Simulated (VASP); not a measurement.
A cell of SnO (litharge) near equilibrium:

```
CELL_PARAMETERS angstrom
      3.86779     0.00000     0.00000
      0.00000     3.86779     0.00000
      0.00000     0.00000     5.05264
ATOMIC_POSITIONS crystal
  Sn 0.50000 0.00000 0.76982
  Sn 0.00000 0.50000 0.23018
  O  0.50000 0.50000 0.00000
  O  0.00000 0.00000 0.00000
```

Calculation: PBE GGA, VASP's PBE PAW potentials (set 64) (plane waves; VASP).

Without a dispersion term in the relaxation, distances and binding between the weakly bound layers, chains or molecules are unreliable, and so is what depends on them. Unless said otherwise, spin-orbit coupling is left out, though it shifts the bands of the heavy elements here.

```csv
run,ΔE (meV/atom),σxx,σyy,σzz,"largest shear component, with its sign (GPa)",largest force (eV/Å),gap (eV)
as it is,0.0,-0.04,-0.04,-0.08,0.00,0.000,0.46
after one change,0.3,-0.04,-0.01,-0.06,0.27,0.101,0.46
```
Stress is in GPa, positive when the cell is compressed; gaps are those on the k-mesh, and 0.00 means metallic.

**Question.** Name the change that produced these shifts.
A) atom 1 (Sn) moved by 0.025 Å along y
B) shear strain γ_xy = -2.0 %
C) biaxial strain of +4.0 % in the xz plane
D) biaxial strain of -1.5 % in the yz plane with the ions relaxed

**Answer.** A, atom 1 (Sn) moved by 0.025 Å along y

The compound is SnO in the litharge structure.
